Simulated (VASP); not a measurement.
# ScB2 (P6/mmm) in VASP: a series of runs

The runs below take ScB2 through single point, with r2SCAN.

Everything below comes from runs of VASP 6.6.1. Logs are shortened: lines on timing, memory, paths and dates and some standing lists are left out, and cuts for length are marked.

### 1 The cell of the first run

Symmetry: P6/mmm, No. 191, hexagonal system. The conventional cell has a = 2.946 Å, b = 2.946 Å, c = 3.258 Å, α = 90.00°, β = 90.00°, γ = 120.00°. Sc (site symmetry 6/mmm) has 12 B at 2.36 Å and 6 Sc at 2.95 Å within 3.1 Å. B (site symmetry -6m2) has 3 B at 1.70 Å and 6 Sc at 2.36 Å within 2.4 Å.

### 2 Single point, r2SCAN

POSCAR

```
ScB2
1.0
    2.9464156228      0.0000000000      0.0000000000
   -1.4732078114      2.5516707795      0.0000000000
    0.0000000000      0.0000000000      3.2580008091
Sc B
1 2
Direct
    0.0000000000      0.0000000000      0.0000000000
    0.3333333333      0.6666666667      0.4999993259
    0.6666666667      0.3333333333      0.5000006741
```

INCAR.step1

```
SYSTEM = ScB2
  PREC = Accurate
  ENCUT = 520
  ISMEAR = -1
  SIGMA = 0.1
  LREAL = .FALSE.
  LASPH = .TRUE.
  NELM = 60
  NBANDS = 16
  GGA = PE
  ALGO = Normal
  EDIFF = 1E-4
  LWAVE = .TRUE.
  LCHARG = .FALSE.
```

INCAR.step2

```
SYSTEM = ScB2
  PREC = Accurate
  ENCUT = 520
  EDIFF = 1E-6
  ISMEAR = -1
  SIGMA = 0.1
  LREAL = .FALSE.
  LASPH = .TRUE.
  NELM = 60
  ALGO = Normal
  ISIF = 2
  LWAVE = .FALSE.
  LCHARG = .FALSE.
  METAGGA = R2SCAN
  LMIXTAU = .TRUE.
  NBANDS = 16
  ISTART = 1
```

KPOINTS

```
regular mesh
0
G
  10 10 6
  0 0 0
```

Potentials or basis: VASP PAW PBE potentials, release 64 (Sc_sv, B).

Command:

```bash
> cat potpaw_PBE.64/Sc_sv/POTCAR potpaw_PBE.64/B/POTCAR > POTCAR
> cp INCAR.step1 INCAR
> mpirun -np 1 vasp_std > vasp.out
> cp INCAR.step2 INCAR
> mpirun -np 1 vasp_std > vasp.out
```

OUTCAR:

```text
SYSTEM = ScB2
   PREC = Accurate
   ENCUT = 520
   EDIFF = 1E-6
   ISMEAR = -1
   LREAL = .FALSE.
   LASPH = .TRUE.
   NELM = 60
   ISIF = 2
   METAGGA = R2SCAN
   ISTART = 1

 ion  position               nearest neighbor table
   1  0.000  0.000  0.000-   2 2.36   3 2.36   3 2.36   2 2.36   3 2.36   2 2.36   3 2.36   2 2.36
                             3 2.36   2 2.36   3 2.36   2 2.36
   2  0.333  0.667  0.500-   3 1.70   3 1.70   3 1.70   1 2.36   1 2.36   1 2.36   1 2.36   1 2.36
                             1 2.36
   3  0.667  0.333  0.500-   2 1.70   2 1.70   2 1.70   1 2.36   1 2.36   1 2.36   1 2.36   1 2.36
                             1 2.36

  LATTYP: Found a hexagonal cell.
 ALAT       =     2.9464156228
 C/A-ratio  =     1.1057505886

  Lattice vectors:

 A1 = (   2.9464156228,   0.0000000000,   0.0000000000)
 A2 = (  -1.4732078114,   2.5516707795,   0.0000000000)
 A3 = (   0.0000000000,   0.0000000000,   3.2580008091)

Analysis of symmetry for initial positions (statically):
=====================================================================
 Subroutine PRICEL returns:
 Original cell was already a primitive cell.

 Routine SETGRP: Setting up the symmetry group for a
 hexagonal supercell.

 Subroutine GETGRP returns: Found 24 space group operations
 (whereof 24 operations were pure point group operations)
 out of a pool of 24 trial point group operations.

The static configuration has the point symmetry D_6h.

Analysis of symmetry for dynamics (positions and initial velocities):
=====================================================================
 Subroutine PRICEL returns:
 Original cell was already a primitive cell.

 Routine SETGRP: Setting up the symmetry group for a
 hexagonal supercell.

 Subroutine GETGRP returns: Found 24 space group operations
 (whereof 24 operations were pure point group operations)
 out of a pool of 24 trial point group operations.

The dynamic configuration has the point symmetry D_6h.

 Subroutine INISYM returns: Found 24 space group operations
 (whereof 24 operations are pure point group operations),
 and found     1 'primitive' translations

----------------------------------------------------------------------------------------

                                     Primitive cell

  volume of cell :      24.4946

  direct lattice vectors                    reciprocal lattice vectors
     2.946415623  0.000000000  0.000000000     0.339395431  0.195950043  0.000000000
    -1.473207811  2.551670780  0.000000000     0.000000000  0.391900087  0.000000000
     0.000000000  0.000000000  3.258000809     0.000000000  0.000000000  0.306936695

  length of vectors
     2.946415623  2.946415623  3.258000809     0.391900087  0.391900087  0.306936695

  position of ions in fractional coordinates (direct lattice)
     0.000000000  0.000000000  0.000000000
     0.333333333  0.666666667  0.499999326
     0.666666667  0.333333333  0.500000674

  ion indices of the primitive-cell ions
   primitive index   ion index
                 1           1
                 2           2
                 3           3

----------------------------------------------------------------------------------------

 KPOINTS: regular mesh

Automatic generation of k-mesh.
 Grid dimensions read from file:
 generate k-points for:   10   10    6

 Generating k-lattice:

  Cartesian coordinates                     Fractional coordinates (reciprocal lattice)
     0.033939543  0.019595004  0.000000000     0.100000000  0.000000000  0.000000000
     0.000000000  0.039190009  0.000000000     0.000000000  0.100000000  0.000000000
     0.000000000  0.000000000  0.051156116     0.000000000  0.000000000  0.166666667

  Length of vectors
     0.039190009  0.039190009  0.051156116

  Shift w.r.t. Gamma in fractional coordinates (k-lattice)
     0.000000000  0.000000000  0.000000000

 Subroutine IBZKPT returns following result:
 ===========================================

 Found     56 irreducible k-points:

 Following reciprocal coordinates:
            Coordinates               Weight
  0.000000  0.000000  0.000000      1.000000
  0.100000 -0.000000  0.000000      6.000000
  0.200000 -0.000000  0.000000      6.000000
  0.300000  0.000000  0.000000      6.000000
  0.400000  0.000000  0.000000      6.000000
  0.500000  0.000000  0.000000      3.000000
[... 16 lines left out ...]
  0.300000  0.100000  0.166667     24.000000
  0.400000  0.100000  0.166667     24.000000
 [... further k-points ...]
   k-points           NKPTS =     56   k-points in BZ     NKDIM =     56   number of bands    NBANDS=     16
   number of dos      NEDOS =    301   number of ions     NIONS =      3
   total plane-waves  NPLWV =  13824
   dimension x,y,z NGX =    24 NGY =   24 NGZ =   24
   dimension x,y,z NGXF=    48 NGYF=   48 NGZF=   48
   ions per type =               1   2
   NGX,Y,Z   is equivalent  to a cutoff of  13.54, 13.54, 12.25 a.u.
   NGXF,Y,Z  is equivalent  to a cutoff of  27.08, 27.08, 24.49 a.u.
 SYSTEM =  ScB2
   PREC   = accura    normal or accurate (medium, high low for compatibility)
   ISTART =      1    job   : 0-new  1-cont  2-samecut
   ICHARG =      0    charge: 1-file 2-atom 10-const
   ISPIN  =      1    spin polarized calculation?
   LNONCOLLINEAR =      F non collinear calculations
   LSORBIT =      F    spin-orbit coupling
   LASPH  =      T    aspherical Exc in radial PAW
   ENCUT  =  520.0 eV  38.22 Ry    6.18 a.u.   5.48  5.48  6.06*2*pi/ulx,y,z
   NELM   =     60;   NELMIN=  2; NELMDL=  0     # of ELM steps
   EDIFF  = 0.1E-05   stopping-criterion for ELM
   LREAL  =      F    real-space projection
   EDIFFG = 0.1E-04   stopping-criterion for IOM
   NSW    =      0    number of steps for IOM
   IBRION =     -1    ionic relax: 0-MD 1-quasi-New 2-CG
   NFREE  =      0    steps in history (QN), initial steepest desc. (CG)
   ISIF   =      2    stress and relaxation
   ISYM   =      2    0-nonsym 1-usesym 2-fastsym
   POTIM  = 0.5000    time-step for ionic-motion
   TEBEG  =    0.0;   TEEND  =   0.0 temperature during run
   PSTRESS=    0.0 pullay stress
   NELECT =      17.0000    total number of electrons
   NUPDOWN=      -1.0000    fix difference up-down
   EMIN   =  10.00;   EMAX   =-10.00  energy-range for DOS
   EFERMI =   0.00;   METHOD = LEGACY
   ISMEAR =    -1;   SIGMA  =   0.10  broadening in eV -4-tet -1-fermi 0-gaus
   EFERMI_NEDOS =   21; number of points for ismear=-14 and -15
   IALGO  =     38    algorithm
   IMIX   =      4    mixing-type and parameters
     AMIX     =   0.40;   BMIX     =  1.00
     AMIX_MAG =   1.60;   BMIX_MAG =  1.00
  volume/ion in A,a.u.               =       8.16        55.10
  Fermi-wavevector in a.u.,A,eV,Ry     =   1.449443  2.739050 28.584283  2.100886
  Thomas-Fermi vector in A             =   2.567169
   LORBIT       =      0    0 simple, 1 ext, 2 COOP (PROOUT), +10 PAW based schemes
   METAGGA = R2SCAN    functional components
   LHFCALC =     F    Hartree Fock is set to
   AEXX    =    0.0000 exact exchange contribution
   IVDW    =     0    specifies the selected vdW correction
   LEPSILON=     F    determine dielectric tensor
   LRPA    =     F    only Hartree local field effects (RPA)
 non-spin polarized calculation
  energy-cutoff  :      520.00
  volume of cell :       24.49
 maximum number of plane-waves:       676
 NGX is ok and might be reduce to    24
   NGX = 11   NGY = 11   NGZ = 13

 number of electron      17.0000000 magnetization

 Free energy of the ion-electron system (eV)
  ---------------------------------------------------
  ext. energy  EPLUGINS =         0.00000000
  ---------------------------------------------------
  free energy    TOTEN  =       -27.80834882 eV

  energy without entropy =      -27.78316597  energy(sigma->0) =      -27.79575740

 E-fermi :   7.6200     XC(G=0): -13.7852

 val. band max:        7.5949351759   @ k =   0.3000   0.0000   0.0000
 cond. band min:       7.6413549355   @ k =   0.3000   0.3000   0.0000
 fundamental gap:      0.0464197596
 Fermi energy:         7.6199938505

 k-point     1 :       0.0000    0.0000    0.0000
  band No.  band energies     occupation
      1     -41.8372      2.00000
      2     -19.6852      2.00000
      3     -19.1415      2.00000
      4     -19.1415      2.00000
      5      -5.6413      2.00000
      6       6.1775      2.00000
[... 8 lines left out ...]
     15      15.5618      0.00000
     16      16.6578      0.00000

 k-point     2 :       0.1000   -0.0000    0.0000
  band No.  band energies     occupation
      1     -41.8218      2.00000
      2     -19.6653      2.00000
      3     -19.2472      2.00000
      4     -19.1633      2.00000
      5      -5.4094      2.00000
      6       5.8160      2.00000
[... 8 lines left out ...]
     15      16.8899      0.00000
     16      17.4606      0.00000

 k-point     3 :       0.2000   -0.0000    0.0000
  band No.  band energies     occupation
      1     -41.7813      2.00000
      2     -19.6128      2.00000
      3     -19.5154      2.00000
      4     -19.2199      2.00000
      5      -4.7489      2.00000
      6       4.2862      2.00000
[... 8 lines left out ...]
     15      17.5696      0.00000
     16      19.2565      0.00000

 k-point     4 :       0.3000    0.0000    0.0000
  band No.  band energies     occupation
      1     -41.7307      2.00000
      2     -19.8320      2.00000
      3     -19.5473      2.00000
      4     -19.2889      2.00000
      5      -3.7385      2.00000
      6       2.5033      2.00000
[... 8 lines left out ...]
     15      17.7038      0.00000
     16      20.2664      0.00000

 k-point     5 :       0.4000    0.0000    0.0000
  band No.  band energies     occupation
      1     -41.6894      2.00000
      2     -20.0776      2.00000
      3     -19.4937      2.00000
      4     -19.3440      2.00000
      5      -2.4593      2.00000
      6       0.7349      2.00000
[... 8 lines left out ...]
     15      18.6002      0.00000
     16      19.5032      0.00000

 k-point     6 :       0.5000    0.0000    0.0000
  band No.  band energies     occupation
      1     -41.6736      2.00000
      2     -20.1691      2.00000
      3     -19.4732      2.00000
      4     -19.3649      2.00000
      5      -1.1591      2.00000
      6      -0.7304      2.00000
[... 8 lines left out ...]
     15      19.0946      0.00000
     16      19.0966      0.00000
[... 267 lines left out ...]
 k-point    21 :       0.1000    0.1000    0.1667
  band No.  band energies     occupation
      1     -41.7857      2.00000
      2     -19.7465      2.00000
      3     -19.4115      2.00000
      4     -19.2008      2.00000
      5      -4.5786      2.00000
      6       4.5006      2.00000
[... 8 lines left out ...]
     15      17.7701      0.00000
     16      18.3905      0.00000

 k-point    22 :       0.2000    0.1000    0.1667
  band No.  band energies     occupation
      1     -41.7404      2.00000
      2     -19.7041      2.00000
      3     -19.6555      2.00000
      4     -19.2811      2.00000
      5      -3.8275      2.00000
      6       3.3613      2.00000
[... 8 lines left out ...]
     15      18.6411      0.00000
     16      19.9832      0.00000

 k-point    23 :       0.3000    0.1000    0.1667
  band No.  band energies     occupation
      1     -41.6946      2.00000
      2     -19.9403      2.00000
      3     -19.6089      2.00000
      4     -19.3614      2.00000
      5      -2.7948      2.00000
      6       1.6225      2.00000
[... 8 lines left out ...]
     15      19.0135      0.00000
     16      21.0010      0.00000

 k-point    24 :       0.4000    0.1000    0.1667
  band No.  band energies     occupation
      1     -41.6661      2.00000
      2     -20.0939      2.00000
      3     -19.5675      2.00000
      4     -19.4105      2.00000
      5      -1.5404      2.00000
      6      -0.0111      2.00000
[... 8 lines left out ...]
     15      19.3806      0.00000
     16      20.7101      0.00000

 [... further k-points ...]

------------------------ aborting loop because EDIFF is reached ----------------------------------------

  FORCE on cell =-STRESS in cart. coord.  units (eV):
  Direction    XX          YY          ZZ          XY          YZ          ZX
  --------------------------------------------------------------------------------------
  -------------------------------------------------------------------------------------
  Total        9.4302782      9.4302782      9.5374807      0.0000000      0.0000000      0.0000000
  in kB      616.8296620    616.8296620    623.8417244      0.0000000      0.0000000      0.0000000
  external PRESSURE =     619.1670161 kB  Pullay stress =       0.0000000 kB

 VOLUME and BASIS-vectors are now :
 -----------------------------------------------------------------------------
  energy-cutoff  :      520.00
  volume of cell :       24.49
      direct lattice vectors                 reciprocal lattice vectors
     2.946415623  0.000000000  0.000000000     0.339395431  0.195950043  0.000000000
    -1.473207811  2.551670780  0.000000000     0.000000000  0.391900087  0.000000000
     0.000000000  0.000000000  3.258000809     0.000000000  0.000000000  0.306936695

 POSITION                                       TOTAL-FORCE (eV/Angst)
 -----------------------------------------------------------------------------------
      0.00000      0.00000      0.00000        -0.000000      0.000000      0.000000
     -0.00000      1.70111      1.62900         0.000000     -0.000000      0.000000
      1.47321      0.85056      1.62900         0.000000      0.000000      0.000000
 -----------------------------------------------------------------------------------
    total drift:                                0.000000     -0.000000      0.000000

  FREE ENERGIE OF THE ION-ELECTRON SYSTEM (eV)
  ---------------------------------------------------
  free  energy   TOTEN  =       -27.8083488233 eV

  energy  without entropy=      -27.7831659740  energy(sigma->0) =      -27.79575740
```

It took 89 s on 1 thread of Intel Xeon 8259CL, shared host; peak memory 0.16 GiB.

What came out:

| Property | Result |
| --- | --- |
| Free energy | -27.8083 eV |
| Pressure | 61.9 GPa |
| Band gap on the k mesh | zero (an odd number of electrons rules out a gap without spin polarisation) |

Stress tensor (GPa, compression positive):
```
61.68  0.00  0.00
 0.00 61.68  0.00
 0.00  0.00 62.38
```

Caveat: the cell stands under pressure; the PAW data sets were made with another functional, which shifts forces and pressure a little.

### 3 Single point, r2SCAN

This run uses another cell than the first one, of 8.62 Å³/atom.

POSCAR

```
ScB2
1.0
    2.9966405673      0.0000000000      0.0000000000
   -1.4983202837      2.5951668573      0.0000000000
    0.0000000000      0.0000000000      3.3260153165
Sc B
1 2
Direct
    0.0000000000      0.0000000000      0.0000000000
    0.3333333333      0.6666666667      0.4999994872
    0.6666666667      0.3333333333      0.5000005128
```

INCAR.step1

```
SYSTEM = ScB2
PREC = Accurate
ENCUT = 520
ISMEAR = -1
SIGMA = 0.1
LREAL = .False.
LASPH = .True.
NELM = 60
NBANDS = 16
GGA = PE
ALGO = Normal
EDIFF = 1E-4
LWAVE = .True.
LCHARG = .False.
```

INCAR.step2

```
SYSTEM = ScB2
PREC = Accurate
ENCUT = 520
EDIFF = 1E-7
ISMEAR = -1
SIGMA = 0.1
LREAL = .False.
LASPH = .True.
NELM = 60
ALGO = Normal
ISIF = 2
LWAVE = .False.
LCHARG = .True.
METAGGA = R2SCAN
LMIXTAU = .True.
LELF = .True.
LVHAR = .True.
NBANDS = 16
ISTART = 1
```

KPOINTS

```
regular mesh
0
Gamma
  10 10 6
  0 0 0
```

Potentials or basis: VASP PAW PBE potentials, release 64 (Sc_sv, B).

Command:

```bash
> cat potpaw_PBE.64/Sc_sv/POTCAR potpaw_PBE.64/B/POTCAR > POTCAR
> cp INCAR.step1 INCAR
> mpirun -np 1 vasp_std > vasp.out
> cp INCAR.step2 INCAR
> mpirun -np 1 vasp_std > vasp.out
```

It took 2.5 min on 1 thread of Intel Xeon 8259CL, shared host; peak memory 0.16 GiB.

Results (log left out):

```yaml
Free_energy: -28.2497 eV
Pressure: 41.6 GPa
Band_gap_on_the_k_mesh: zero (an odd number of electrons rules out a gap without spin polarisation)
```

Stress tensor (GPa, compression positive):
```
41.41  0.00  0.00
 0.00 41.41  0.00
 0.00  0.00 42.00
```

Levels at points of the mesh, in eV from the Fermi level:
| k point | band 6 | band 7 | band 8 | band 9 | band 10 | band 11 |
| --- | --- | --- | --- | --- | --- | --- |
| (0.00, 0.00, 0.00) | -1.59 | -1.09 | -1.09 | -0.34 | 5.08 | 5.08 |
| (0.50, 0.00, 0.00) | -8.41 | -2.35 | -2.15 | -0.53 | 4.19 | 4.35 |
| (0.00, 0.00, 0.50) | -6.50 | 0.58 | 0.58 | 2.30 | 2.30 | 2.98 |
| (0.50, 0.00, 0.50) | -6.75 | -3.51 | -2.50 | -1.56 | 5.56 | 6.47 |

Caveat: the cell stands under pressure; the PAW data sets were made with another functional, which shifts forces and pressure a little.

The gap in the log of VASP goes by the Fermi energy; the results here count the filled bands.